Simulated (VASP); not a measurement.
Calculation: r2SCAN meta-GGA, VASP's PBE PAW potentials (set 64) (plane waves; VASP 6.6.1).

VASP input:

File KPOINTS:
```
Automatic mesh
0
Gamma
8 8 8
0 0 0
```

### POSCAR
```
EuO
1.0
  0.0000000000   2.5700000000   2.5700000000
  2.5700000000   0.0000000000   2.5700000000
  2.5700000000   2.5700000000   0.0000000000
Eu O
1 1
Cart
  0.0000000000   0.0000000000   0.0000000000
  2.5700000000   2.5700000000   2.5700000000
```

**INCAR**
```
SYSTEM  =  EuO
PREC  =  Accurate; ENCUT  =  520; LREAL  =  F
LASPH  =  T
EDIFF  =  1E-6; NELM  =  100; ALGO  =  Normal
LMAXMIX  =  6; LMIXTAU  =  T
ISMEAR  =  0; SIGMA  =  0.05
METAGGA  =  R2SCAN
IBRION  =  2; NSW  =  60; ISIF  =  3
EDIFFG  =  -0.01
LWAVE  =  F; LCHARG  =  F
```

POTCAR, in this order: Eu_2 O (PBE.64 set). Program: vasp_std.

The 4f electrons are frozen in the core of the lanthanide potential, so 4f levels, which can set the real gap, and their magnetism are missing. Energy and stress use the plane-wave basis of the starting cell.

Q: What does the run give for the energy per atom (σ→0), volume per atom, band gap (on the k-mesh)?

A: 
```json
{
 "energy per atom (σ→0)": "-20.116 eV/atom",
 "band gap (on the k-mesh)": "3.13 eV",
 "volume_per_atom": "15.00 Å³/atom"
}
```

File OSZICAR:
```
...
DAV:   2    -0.402316389474E+02    0.44504E-03   -0.22186E-03   855   0.383E-01    0.430E-02
DAV:   3    -0.402316036938E+02    0.35254E-04   -0.16414E-04   959   0.154E-01    0.396E-02
DAV:   4    -0.402315440958E+02    0.59598E-04   -0.45968E-05   974   0.119E-01    0.220E-02
DAV:   5    -0.402315689517E+02   -0.24856E-04   -0.24997E-05   898   0.667E-02    0.750E-03
DAV:   6    -0.402315477542E+02    0.21198E-04   -0.13113E-05   908   0.519E-02    0.472E-03
DAV:   7    -0.402315658528E+02   -0.18099E-04   -0.18089E-06   694   0.188E-02    0.118E-03
DAV:   8    -0.402315649992E+02    0.85360E-06   -0.18384E-07   328   0.524E-03
   4 F= -.40231565E+02 E0= -.40231565E+02  d E =-.157736E+00
```

The compound is EuO in the rock salt structure. This run relaxes it. Symmetry was kept, so distortions that lower it aren't found.
